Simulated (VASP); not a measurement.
OSZICAR of a VASP run on Au₃₆W₇S₁₄:

**OSZICAR**
```
       N       E                     dE             d eps       ncg     rms          rms(c)
DAV:   1    -0.272323788093E+03   -0.27232E+03   -0.44056E-05  3184   0.431E-02    0.233E-02
DAV:   2    -0.272323941596E+03   -0.15350E-03   -0.27551E-04  3320   0.149E-01    0.572E-02
DAV:   3    -0.272323770768E+03    0.17083E-03   -0.16694E-04  3536   0.122E-01    0.828E-03
DAV:   4    -0.272323770365E+03    0.40350E-06   -0.76011E-06  2728   0.751E-03
   1 F= -.30213934E+03 E0= -.30213458E+03  d E =-.142703E-01
```

Which electronic solver shows in the log?

It is blocked Davidson (ALGO = Normal, or the opening steps of other solvers). The INCAR had ALGO = Normal.

Can the final energy be trusted as converged?

The calculation finished and met its thresholds. It stopped with EDIFF = 1E-6, NELM = 100 (PBE GGA with D3 dispersion (Becke-Johnson damping), plane waves, VASP's PBE PAW potentials (set 64)). This holds for the electronic energy at fixed atoms only: it is a single-point run on an unrelaxed structure, with forces up to 0.87 eV/Å.

The cell is a WS₂ layer on a gold slab, with vacuum, both on one in-plane lattice.
